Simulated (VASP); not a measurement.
All values below come from LDA (Ceperley-Alder, Perdew-Zunger), VASP's LDA PAW potentials (set 64) (plane waves; VASP).

The input files of a VASP run:

KPOINTS:
```
k-points along high-symmetry lines
15
Line-mode
Reciprocal
  0.000000   0.000000   0.000000 ! GAMMA
  0.000000   0.500000   0.000000 ! X

  0.000000   0.500000   0.000000 ! X
  0.500000   0.500000   0.000000 ! M

  0.500000   0.500000   0.000000 ! M
  0.000000   0.000000   0.000000 ! GAMMA

  0.000000   0.000000   0.000000 ! GAMMA
  0.500000   0.500000   0.500000 ! R

  0.500000   0.500000   0.500000 ! R
  0.000000   0.500000   0.000000 ! X

  0.500000   0.500000   0.500000 ! R
  0.500000   0.500000   0.000000 ! M
```

File POSCAR:
```
MnPd
1
    2.9165446630     0.0000000000     0.0000000000
    0.0000000000     2.9165446630     0.0000000000
    0.0000000000     0.0000000000     2.9165446630
Mn Pd
1 1
Direct
  0.0000000000   0.0000000000   0.0000000000
  0.5000000000   0.5000000000   0.5000000000
```

INCAR:
```
SYSTEM  =  MnPd
PREC  =  Accurate; ENCUT  =  400; LREAL  =  .FALSE.
LASPH  =  .TRUE.; ICHARG  =  11
EDIFF  =  1E-7; NELM  =  100; ALGO  =  Normal
LMAXMIX  =  4
ISMEAR  =  0; SIGMA  =  0.05
LWAVE  =  .FALSE.; LCHARG  =  .FALSE.; LORBIT  =  11
```

POTCAR, in this order: Mn_pv Pd (LDA.64 set). Program: vasp_std. Read from the step before: CHGCAR.

The run wrote:

**OSZICAR**
```
       N       E                     dE             d eps       ncg     rms          rms(c)
DAV:   1     0.154459742710E+03    0.15446E+03   -0.11660E+04  2779   0.151E+03
DAV:   2    -0.113410840615E+02   -0.16580E+03   -0.16277E+03  2945   0.386E+02
DAV:   3    -0.154475025847E+02   -0.41064E+01   -0.40528E+01  2882   0.725E+01
DAV:   4    -0.155006556390E+02   -0.53153E-01   -0.53147E-01  3127   0.741E+00
DAV:   5    -0.155018146065E+02   -0.11590E-02   -0.11590E-02  2938   0.116E+00
DAV:   6    -0.155018536199E+02   -0.39013E-04   -0.39014E-04  3190   0.196E-01
DAV:   7    -0.155018551378E+02   -0.15179E-05   -0.15177E-05  2882   0.396E-02
DAV:   8    -0.155018552034E+02   -0.65578E-07   -0.66600E-07  2752   0.776E-03
   1 F= -.15501855E+02 E0= -.15500300E+02  d E =-.311124E-02
```

File OUTCAR:
```
 val. band max:       11.0846665591   @ k =   0.1786   0.5000   0.0000

 cond. band min:      11.1124209385   @ k =   0.0000   0.3214   0.0000



 k-point     1 :       0.0000    0.0000    0.0000
  band No.  band energies     occupation
      1     -36.5154      2.00000
      2     -36.5154      2.00000
      3     -36.5154      2.00000
      4       2.4919      2.00000
      5       4.9601      2.00000
      6       4.9601      2.00000
      7       7.8457      2.00000
      8       7.8457      2.00000
      9       7.8457      2.00000
     10      10.7267      2.00000
     11      10.7267      2.00000
     12      11.9944      0.00000
     13      11.9944      0.00000
     14      11.9944      0.00000
     15      20.3876      0.00000

 k-point     2 :       0.0000    0.0357    0.0000
  band No.  band energies     occupation
      1     -36.5165      2.00000
      2     -36.5154      2.00000
      3     -36.5154      2.00000
      4       2.5191      2.00000
      5       4.9714      2.00000
      6       4.9776      2.00000
      7       7.8411      2.00000
      8       7.8411      2.00000
      9       7.8532      2.00000
     10      10.7102      2.00000
     11      10.7331      2.00000
     12      11.9630      0.00000
     13      11.9630      0.00000
     14      11.9842      0.00000
     15      20.2453      0.00000

 k-point     3 :       0.0000    0.0714    0.0000
  band No.  band energies     occupation
      1     -36.5198      2.00000
      2     -36.5153      2.00000
      3     -36.5153      2.00000
      4       2.6005      2.00000
      5       5.0050      2.00000
      6       5.0296      2.00000
      7       7.8275      2.00000
      8       7.8275      2.00000
      9       7.8755      2.00000
     10      10.6610      2.00000
     11      10.7518      2.00000
     12      11.8726      0.00000
     13      11.8726      0.00000
     14      11.9539      0.00000
     15      19.8479      0.00000

...
```

The density is held fixed in this step, so its total energy and stress have no physical meaning.

The structure comes from a computed database's MnPd entry (Pm-3m); how it stands against other phases isn't given here. It was relaxed first, which changed the volume by -18 %. The run is not spin-polarised, so no magnetic state was tried. The electron count is odd and the run is not spin-polarised, which forces a metal.
